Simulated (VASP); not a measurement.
These are PBEsol GGA, VASP's PBE PAW potentials (set 64) (plane waves; VASP 6.6.1) values and carry that method's errors.

A VASP calculation is set up with these files.

File KPOINTS:
```
Automatic mesh
0
Gamma
10 10 7
0 0 0
```

INCAR:
```
SYSTEM = NiSb
PREC = Accurate
ENCUT = 500
EDIFF = 1E-6
NELM = 100
ALGO = Normal
LREAL = .FALSE.
LASPH = .TRUE.
ISMEAR = 1
SIGMA = 0.1
GGA = PS
LMAXMIX = 4
LWAVE = .FALSE.
LCHARG = .FALSE.
IBRION = 2
ISIF = 3
NSW = 40
EDIFFG = -0.02
PSTRESS = 450
```

**POSCAR**
```
NiSb
1
    1.8575658898    -3.2173986703     0.0000000000
    1.8575658898     3.2173986703     0.0000000000
    0.0000000000     0.0000000000     4.8157122720
Ni Sb
2 2
Direct
  0.0000000000   0.0000000000   0.5000000000
  0.0000000000   0.0000000000   0.0000000000
  0.3333330000   0.6666670000   0.2500000000
  0.6666670000   0.3333330000   0.7500000000
```

POTCAR, in this order: Ni Sb (PBE.64 set). Program: vasp_std.

Energy and stress use the plane-wave basis of the starting cell. Unless said otherwise, spin-orbit coupling is left out, though it shifts the bands of the heavy elements here.

### Question
Predict the energy per atom (σ→0), volume per atom, band gap (on the k-mesh).

### Answer

```json
{
 "energy per atom (σ→0)": "-5.307 eV/atom",
 "band gap (on the k-mesh)": "none (metal, semimetal or under 0.01 eV)",
 "volume_per_atom": "13.68 Å^3/atom"
}
```

### OSZICAR
```
...
       N       E                     dE             d eps       ncg     rms          rms(c)
DAV:   1    -0.212273810443E+02    0.15061E-01   -0.52025E-03  2287   0.130E+00    0.189E-01
DAV:   2    -0.212276020631E+02   -0.22102E-03   -0.70077E-03  2323   0.176E+00    0.188E-01
DAV:   3    -0.212269713124E+02    0.63075E-03   -0.25739E-03  2320   0.110E+00    0.350E-02
DAV:   4    -0.212269599559E+02    0.11356E-04   -0.92411E-05  2199   0.648E-02    0.121E-02
DAV:   5    -0.212269568699E+02    0.30860E-05   -0.63359E-06  2484   0.460E-02    0.459E-03
DAV:   6    -0.212269565152E+02    0.35467E-06   -0.71555E-07  1079   0.833E-03
   5 F= -.58631787E+01 E0= -.58631283E+01  d E =-.138459E+00
```

The compound is NiSb in the NiAs type structure. This run relaxes it under an external pressure of 45 GPa. Symmetry was kept, so distortions that lower it aren't found. The run is not spin-polarised, so no magnetic state was tried.
